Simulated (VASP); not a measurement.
Calculation: LDA (Ceperley-Alder, Perdew-Zunger), VASP's LDA PAW potentials (set 64) (plane waves; VASP).

VASP ran on this input.

POSCAR:
```
HfS2 monolayer
1
    3.5582856088     0.0000000000     0.0000000000
   -1.7791428044     3.0815655281     0.0000000000
    0.0000000000     0.0000000000    18.3912859209
S Hf
2 1
Direct
  0.6666670000   0.3333330000   0.4227210000
  0.3333330000   0.6666670000   0.5772790000
  0.0000000000   0.0000000000   0.5000000000
```

### INCAR
```
SYSTEM = HfS2 monolayer
PREC = Normal; ENCUT = 400; LREAL = .False.
LASPH = .True.
EDIFF = 1E-5; NELM = 100; NELMIN = 4
ALGO = Normal; LMAXMIX = 6
ISMEAR = 0; SIGMA = 0.05
IBRION = 2; NSW = 50; ISIF = 4
EDIFFG = -0.03
LWAVE = .True.; LCHARG = .False.
```

KPOINTS:
```
Automatic mesh
0
Gamma
12 12 1
0 0 0
```

POTCAR, in this order: S Hf_pv (LDA.64 set). Program: vasp_std.

Output

### OSZICAR
```
       N       E                     dE             d eps       ncg     rms          rms(c)
DAV:   1     0.962761459672E+02    0.96276E+02   -0.91666E+03   722   0.915E+02
DAV:   2    -0.156151385572E+02   -0.11189E+03   -0.11092E+03   717   0.187E+02
DAV:   3    -0.262880524179E+02   -0.10673E+02   -0.10613E+02   780   0.592E+01
DAV:   4    -0.264567710649E+02   -0.16872E+00   -0.16848E+00   817   0.888E+00
DAV:   5    -0.264621653164E+02   -0.53943E-02   -0.53938E-02   796   0.145E+00    0.565E+01
DAV:   6    -0.248877752551E+02    0.15744E+01   -0.50853E+00   696   0.115E+01    0.403E+01
DAV:   7    -0.248315417582E+02    0.56233E-01   -0.20750E+00   745   0.892E+00    0.766E+00
DAV:   8    -0.247366638738E+02    0.94878E-01   -0.42989E-01   661   0.420E+00    0.254E+00
DAV:   9    -0.247354439247E+02    0.12199E-02   -0.48063E-02   836   0.137E+00    0.724E-01
DAV:  10    -0.247353578650E+02    0.86060E-04   -0.42573E-03   738   0.371E-01    0.287E-01
DAV:  11    -0.247355242713E+02   -0.16641E-03   -0.99760E-04   756   0.173E-01    0.314E-01
DAV:  12    -0.247356115113E+02   -0.87240E-04   -0.15938E-04   773   0.745E-02    0.997E-02
DAV:  13    -0.247359483268E+02   -0.33682E-03   -0.15695E-04   675   0.665E-02    0.729E-02
DAV:  14    -0.247362078956E+02   -0.25957E-03   -0.96800E-05   703   0.415E-02    0.380E-02
DAV:  15    -0.247363191282E+02   -0.11123E-03   -0.16196E-05   663   0.145E-02    0.241E-02
DAV:  16    -0.247363532440E+02   -0.34116E-04   -0.23803E-06   607   0.648E-03    0.122E-02
DAV:  17    -0.247363998873E+02   -0.46643E-04   -0.67373E-06   551   0.107E-02    0.155E-02
DAV:  18    -0.247364163223E+02   -0.16435E-04   -0.67195E-07   481   0.429E-03    0.969E-03
DAV:  19    -0.247364436787E+02   -0.27356E-04   -0.20869E-06   537   0.478E-03    0.338E-03
DAV:  20    -0.247364460817E+02   -0.24030E-05   -0.10493E-07   467   0.163E-03
   1 F= -.24736446E+02 E0= -.24736446E+02  d E =-.247364E+02
       N       E                     dE             d eps       ncg     rms          rms(c)
DAV:   1    -0.247389719198E+02   -0.25282E-02   -0.23703E-01   570   0.288E+00    0.556E-01
DAV:   2    -0.247397737264E+02   -0.80181E-03   -0.12709E-02   794   0.680E-01    0.380E-01
DAV:   3    -0.247396759460E+02    0.97780E-04   -0.26404E-04   752   0.116E-01    0.213E-01
DAV:   4    -0.247396217051E+02    0.54241E-04   -0.97962E-05   787   0.571E-02    0.454E-02
DAV:   5    -0.247396165901E+02    0.51150E-05   -0.72671E-06   530   0.179E-02
   2 F= -.24739617E+02 E0= -.24739617E+02  d E =-.317051E-02
       N       E                     dE             d eps       ncg     rms          rms(c)
DAV:   1    -0.247397800281E+02   -0.15832E-03   -0.34412E-02   570   0.109E+00    0.215E-01
DAV:   2    -0.247398900837E+02   -0.11006E-03   -0.18409E-03   794   0.259E-01    0.145E-01
DAV:   3    -0.247398758025E+02    0.14281E-04   -0.37104E-05   693   0.435E-02    0.817E-02
DAV:   4    -0.247398689876E+02    0.68149E-05   -0.14428E-05   453   0.229E-02
   3 F= -.24739869E+02 E0= -.24739869E+02  d E =-.342291E-02
       N       E                     dE             d eps       ncg     rms          rms(c)
DAV:   1    -0.247405117477E+02   -0.63595E-03   -0.25599E-02   570   0.106E+00    0.200E-01
DAV:   2    -0.247401925728E+02    0.31917E-03   -0.14360E-03   689   0.260E-01    0.937E-02
DAV:   3    -0.247401300390E+02    0.62534E-04   -0.14533E-04   793   0.684E-02    0.353E-02
DAV:   4    -0.247401135904E+02    0.16449E-04   -0.20606E-05   646   0.273E-02    0.220E-02
DAV:   5    -0.247400961572E+02    0.17433E-04   -0.16307E-05   629   0.234E-02    0.823E-03
DAV:   6    -0.247400994958E+02   -0.33386E-05   -0.18099E-06   446   0.959E-03
   4 F= -.24740099E+02 E0= -.24740099E+02  d E =-.230508E-03
```

OUTCAR:
```
------------------------ aborting loop because EDIFF is reached ----------------------------------------
  FORCE on cell =-STRESS in cart. coord.  units (eV):
  Direction    XX          YY          ZZ          XY          YZ          ZX
  --------------------------------------------------------------------------------------
  Total        0.1121799      0.1121799     -0.0146510      0.0000000      0.0000000     -0.0000000
  in kB        0.8912534      0.8912533     -0.1163999      0.0000000      0.0000000     -0.0000000
  external PRESSURE =       0.5553689 kB  Pullay stress =       0.0000000 kB
  volume of cell :      201.66
      direct lattice vectors                 reciprocal lattice vectors
     3.556727438 -0.000000000  0.000000000     0.281157333  0.162326273 -0.000000000
    -1.778363719  3.080216107  0.000000000     0.000000000  0.324652546 -0.000000000
     0.000000000  0.000000000 18.407403606     0.000000000  0.000000000  0.054325967
  FREE ENERGIE OF THE ION-ELECTRON SYSTEM (eV)
  ---------------------------------------------------
  free  energy   TOTEN  =       -24.7400994958 eV

  energy  without entropy=      -24.7400994958  energy(sigma->0) =      -24.74009950

 reached required accuracy - stopping structural energy minimisation
```
(Selected blocks of OUTCAR.)

CONTCAR:
```
HfS2 monolayer
   1.00000000000000
     3.5567274376080258   -0.0000000000000000    0.0000000000000000
    -1.7783637188040129    3.0802161070284821    0.0000000000000000
     0.0000000000000000    0.0000000000000001   18.4074036055623615
  S               Hf
     2     1
Direct
     0.6666669999999968    0.3333330000000032    0.4218607277634983
     0.3333330000000032    0.6666669999999968    0.5781392722365017
     0.0000000000000000    1.0000000000000000    0.5000000000000000
```

The cell is a sheet with vacuum, built from HfS2 (1T layered).
